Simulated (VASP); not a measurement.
OSZICAR of a VASP run on TmS (space group Fm-3m):

OSZICAR:
```
       N       E                     dE             d eps       ncg     rms          rms(c)
DAV:   1     0.965854227045E+02    0.96585E+02   -0.53414E+03  2488   0.108E+03
DAV:   2    -0.187257309727E+01   -0.98458E+02   -0.94166E+02  2816   0.401E+02
DAV:   3    -0.133506895944E+02   -0.11478E+02   -0.10798E+02  4012   0.858E+01
DAV:   4    -0.137967449001E+02   -0.44606E+00   -0.44165E+00  3968   0.168E+01
DAV:   5    -0.138028780368E+02   -0.61331E-02   -0.59271E-02  3782   0.217E+00    0.237E+01
DAV:   6    -0.136726942954E+02    0.13018E+00   -0.43380E-01  3608   0.514E+00    0.151E+01
DAV:   7    -0.136925924657E+02   -0.19898E-01   -0.13791E-01  3926   0.351E+00    0.473E+00
DAV:   8    -0.136904836518E+02    0.21088E-02   -0.89304E-03  3316   0.821E-01    0.831E-01
DAV:   9    -0.136887579970E+02    0.17257E-02   -0.10096E-02  3716   0.802E-01    0.217E-01
DAV:  10    -0.136887720440E+02   -0.14047E-04   -0.75611E-04  3276   0.238E-01    0.760E-02
DAV:  11    -0.136887567603E+02    0.15284E-04   -0.85613E-05  3926   0.110E-01    0.166E-02
DAV:  12    -0.136887560971E+02    0.66323E-06   -0.83122E-06  3594   0.257E-02
   1 F= -.13688756E+02 E0= -.13688251E+02  d E =-.100934E-02  mag=    -0.0000    -0.0000     0.0000
       N       E                     dE             ncg
```

Problem. Which electronic solver shows in the log?

Solution. It is blocked Davidson (ALGO = Normal, or the opening steps of other solvers). The INCAR had ALGO = Normal.

Problem. How was spin treated?

Solution. With non-collinear spinors: mag has three components.

Problem. Can the final energy be trusted as converged?

Solution. The run converged. It stopped with EDIFF = 1E-6, NELM = 100 (PBEsol GGA with spin-orbit coupling, plane waves, VASP's PBE PAW potentials (set 64)). The 4f electrons are frozen in the core of the lanthanide potential, so the 4f levels and their magnetism are missing. The run gives a metal.

The structure comes from a computed database's TmS entry (Fm-3m); how it stands against other phases isn't given here. It was relaxed first.
